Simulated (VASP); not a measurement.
# BaO in VASP: single point with PBE

Aim: the single point of BaO with PBE.

Everything below comes from runs of VASP 6.6.1. Logs are shortened: lines on timing, memory, paths and dates and some standing lists are left out, and cuts for length are marked.

## 1. The cell of the first run

The cell holds a slab with vacuum, 10 atoms: a = 3.917 Å, b = 5.540 Å, c = 25.835 Å, α = 90.00°, β = 90.00°, γ = 90.00°.

## 2. Single point, PBE

The input, INCAR:

```
PREC = Accurate
ENCUT = 520
EDIFF = 1E-7
ISMEAR = 0
SIGMA = 0.01
LREAL = F
LASPH = T
NELM = 80
ALGO = Normal
ISIF = 2
LWAVE = F
LCHARG = F
LDIPOL = T
IDIPOL = 3
DIPOL = 0.5 0.5 0.500
GGA = PE
NBANDS = 51
```

The input, KPOINTS:

```
regular mesh
0
Gamma
  8 6 1
```

The input, POSCAR:

```
BaO
1.0
    3.9173715700      0.0000000000      0.0000000000
    0.0000000000      5.5400000000      0.0000000000
    0.0000000000      0.0000000000     25.8347431355
Ba O
5 5
Direct
    0.5000000000      0.5000000000      0.3500243649
    0.0000000000      0.0000000000      0.4206558615
    0.5000000000      0.5000000000      0.5000000227
    0.0000000000      0.0000000000      0.5793441362
    0.5000000000      0.5000000000      0.6499756306
    0.5000000000      0.0000000000      0.3574672427
    0.0000000000      0.5000000000      0.4161516178
    0.5000000000      0.0000000000      0.5000000030
    0.0000000000      0.5000000000      0.5838483688
    0.5000000000      0.0000000000      0.6425327519
```

Potentials or basis: VASP PAW PBE potentials, release 64 (Ba_sv, O).

On the command line:

```sh
cat potpaw_PBE.64/Ba_sv/POTCAR potpaw_PBE.64/O/POTCAR > POTCAR
mpirun -np 1 vasp_std > vasp.out
```

OUTCAR:

```text
PREC = Accurate
   ENCUT = 520
   EDIFF = 1E-7
   ISMEAR = 0
   LREAL = F
   LASPH = T
   NELM = 80
   ISIF = 2
   GGA = PE

 ion  position               nearest neighbor table
   1  0.500  0.500  0.350-   7 2.60   7 2.60   6 2.78   6 2.78   2 3.85   2 3.85   2 3.85   2 3.85
                             3 3.87
   2  0.000  0.000  0.421-   6 2.55   6 2.55   7 2.77   7 2.77   8 2.84   8 2.84   1 3.85   1 3.85
                             1 3.85   1 3.85   3 3.96   3 3.96   3 3.96   3 3.96   4 4.10
   3  0.500  0.500  0.500-   8 2.77   8 2.77   9 2.92   9 2.92   7 2.92   7 2.92   5 3.87   1 3.87
                             4 3.96   4 3.96   4 3.96   4 3.96   2 3.96   2 3.96   2 3.96   2 3.96
   4  0.000  0.000  0.579-  10 2.55  10 2.55   9 2.77   9 2.77   8 2.84   8 2.84   5 3.85   5 3.85
                             5 3.85   5 3.85   3 3.96   3 3.96   3 3.96   3 3.96   2 4.10
   5  0.500  0.500  0.650-   9 2.60   9 2.60  10 2.78  10 2.78   4 3.85   4 3.85   4 3.85   4 3.85
                             3 3.87
   6  0.500  0.000  0.357-   2 2.55   2 2.55   1 2.78   1 2.78
   7  0.000  0.500  0.416-   1 2.60   1 2.60   2 2.77   2 2.77   3 2.92   3 2.92
   8  0.500  0.000  0.500-   3 2.77   3 2.77   4 2.84   4 2.84   2 2.84   2 2.84
   9  0.000  0.500  0.584-   5 2.60   5 2.60   4 2.77   4 2.77   3 2.92   3 2.92
  10  0.500  0.000  0.643-   4 2.55   4 2.55   5 2.78   5 2.78

  LATTYP: Found a simple orthorhombic cell.
 ALAT       =     3.9173715700
 B/A-ratio  =     1.4142135616
 C/A-ratio  =     6.5949177079

  Lattice vectors:

 A1 = (   3.9173715700,   0.0000000000,   0.0000000000)
 A2 = (   0.0000000000,   5.5400000000,   0.0000000000)
 A3 = (   0.0000000000,   0.0000000000,  25.8347431355)

Analysis of symmetry for initial positions (statically):
=====================================================================
 Subroutine PRICEL returns:
 Original cell was already a primitive cell.

 Routine SETGRP: Setting up the symmetry group for a
 simple orthorhombic supercell.

 Subroutine GETGRP returns: Found  8 space group operations
 (whereof  8 operations were pure point group operations)
 out of a pool of  8 trial point group operations.

The static configuration has the point symmetry D_2h.

Analysis of symmetry for dynamics (positions and initial velocities):
=====================================================================
 Subroutine PRICEL returns:
 Original cell was already a primitive cell.

 Routine SETGRP: Setting up the symmetry group for a
 simple orthorhombic supercell.

 Subroutine GETGRP returns: Found  8 space group operations
 (whereof  8 operations were pure point group operations)
 out of a pool of  8 trial point group operations.

[... 129 lines left out ...]
   IMIX   =      4    mixing-type and parameters
     AMIX     =   0.40;   BMIX     =  1.00
     AMIX_MAG =   1.60;   BMIX_MAG =  1.00
  volume/ion in A,a.u.               =      56.07       378.36
  Fermi-wavevector in a.u.,A,eV,Ry     =   0.855464  1.616593  9.957006  0.731819
  Thomas-Fermi vector in A             =   1.972218
   LORBIT       =      0    0 simple, 1 ext, 2 COOP (PROOUT), +10 PAW based schemes
   GGA     = PE    functional components
   LHFCALC =     F    Hartree Fock is set to
   AEXX    =    0.0000 exact exchange contribution
   IVDW    =     0    specifies the selected vdW correction
   LEPSILON=     F    determine dielectric tensor
   LRPA    =     F    only Hartree local field effects (RPA)
 non-spin polarized calculation
 Gauss-broadening in eV      SIGMA  =   0.01
  energy-cutoff  :      520.00
  volume of cell :      560.67
 maximum number of plane-waves:     15156
 NGX is ok and might be reduce to    30
   NGX = 15   NGY = 21   NGZ = 97

 number of electron      79.9999995 magnetization

 dipolmoment           0.000000      0.000000     -0.000003 electrons x Angstroem

 Free energy of the ion-electron system (eV)
  ---------------------------------------------------
  ext. energy  EPLUGINS =         0.00000000
  ---------------------------------------------------
  free energy    TOTEN  =       -56.81305281 eV

  energy without entropy =      -56.81305281  energy(sigma->0) =      -56.81305281

 E-fermi :  -0.5873     XC(G=0):  -4.2235

 val. band max:       -0.7089381126   @ k =   0.5000   0.0000   0.0000
 cond. band min:       0.6360485832   @ k =   0.0000   0.0000   0.0000
 fundamental gap:      1.3449866958
 Fermi energy:        -0.5872565547

 k-point     1 :       0.0000    0.0000    0.0000
  band No.  band energies     occupation
      1     -27.9094      2.00000
      2     -27.8966      2.00000
      3     -27.7821      2.00000
      4     -26.2136      2.00000
      5     -26.1910      2.00000
      6     -17.3108      2.00000
[... 1069 lines left out ...]
     50       4.0324      0.00000
     51       4.0493      0.00000

------------------------ aborting loop because EDIFF is reached ----------------------------------------

 vacuum level on the upper side and lower side of the slab       (xc-potential included)        -0.060        -0.060

  FORCE on cell =-STRESS in cart. coord.  units (eV):
  Direction    XX          YY          ZZ          XY          YZ          ZX
  --------------------------------------------------------------------------------------
  -------------------------------------------------------------------------------------
  Total        6.3579230     -4.3878926      2.0602603      0.0000000      0.0000000      0.0000000
  in kB       18.1684202    -12.5388553      5.8874062      0.0000000      0.0000000      0.0000000
  external PRESSURE =       3.8389904 kB  Pullay stress =       0.0000000 kB

 VOLUME and BASIS-vectors are now :
 -----------------------------------------------------------------------------
  energy-cutoff  :      520.00
  volume of cell :      560.67
      direct lattice vectors                 reciprocal lattice vectors
     3.917371570  0.000000000  0.000000000     0.255273206  0.000000000  0.000000000
     0.000000000  5.540000000  0.000000000     0.000000000  0.180505415  0.000000000
     0.000000000  0.000000000 25.834743135     0.000000000  0.000000000  0.038707565

 POSITION                                       TOTAL-FORCE (eV/Angst)
 -----------------------------------------------------------------------------------
      1.95869      2.77000      9.04279         0.000000      0.000000     -0.223199
      0.00000      0.00000     10.86754        -0.000000      0.000000      0.123132
      1.95869      2.77000     12.91737         0.000000      0.000000      0.000000
      0.00000      0.00000     14.96721         0.000000      0.000000     -0.123132
      1.95869      2.77000     16.79195         0.000000     -0.000000      0.223199
      1.95869      0.00000      9.23507         0.000000     -0.000000     -0.194857
      0.00000      2.77000     10.75117         0.000000      0.000000      0.112790
      1.95869      0.00000     12.91737         0.000000      0.000000      0.000000
      0.00000      2.77000     15.08357         0.000000      0.000000     -0.112790
      1.95869      0.00000     16.59967         0.000000      0.000000      0.194857
 -----------------------------------------------------------------------------------
    total drift:                                0.000000      0.000000      0.000163

  FREE ENERGIE OF THE ION-ELECTRON SYSTEM (eV)
  ---------------------------------------------------
  free  energy   TOTEN  =       -56.8130528142 eV

  energy  without entropy=      -56.8130528142  energy(sigma->0) =      -56.81305281

 vacuum level on the upper side and lower side of the slab         1.823         1.823
```

stdout:

```text
POSCAR found type information on POSCAR BaO
 POSCAR found :  2 types and      10 ions
 scaLAPACK will be used
 LDA part: xc-table for (Slater+PW92), standard interpolation
 POSCAR, INCAR and KPOINTS ok, starting setup
 FFT: planning ... GRIDC
 FFT: planning ... GRID_SOFT
 FFT: planning ... GRID
 WAVECAR not read
 entering main loop
```

Wall time 12 min (1 thread of AMD EPYC 9R45 (Zen 5), shared host); peak memory 0.75 GiB.

Results:

```yaml
Free_energy: -56.8131 eV
Largest_force: 0.223 eV/Å
Band_gap_on_the_k_mesh: 1.34 eV (least direct gap 1.39 eV)
```

Forces on the atoms (eV/Å):
```
Ba   0.000  0.000 -0.223
Ba   0.000  0.000  0.123
Ba   0.000  0.000  0.000
Ba   0.000  0.000 -0.123
Ba   0.000  0.000  0.223
O    0.000  0.000 -0.195
O    0.000  0.000  0.113
O    0.000  0.000  0.000
O    0.000  0.000 -0.113
O    0.000  0.000  0.195
```

Levels at points of the mesh, in eV from the valence-band top:
```
           k point  band 36  band 37  band 38  band 39  band 40  band 41  band 42  band 43  band 44  band 45
(0.00, 0.00, 0.00)    -0.48    -0.39    -0.32    -0.28    -0.05     1.34     1.49     1.68     2.63     2.86
(0.50, 0.00, 0.00)    -0.45    -0.31    -0.28    -0.03     0.00     1.72     2.16     2.82     2.83     2.89
(0.00, 0.50, 0.00)    -1.33    -1.10    -0.60    -0.49    -0.16     1.90     2.01     2.11     3.03     3.10
(0.50, 0.50, 0.00)    -1.19    -0.67    -0.41    -0.24    -0.15     3.09     3.15     3.58     3.79     3.84
```

Caveat: spin-orbit coupling is left out, which moves the levels of the heavy elements.
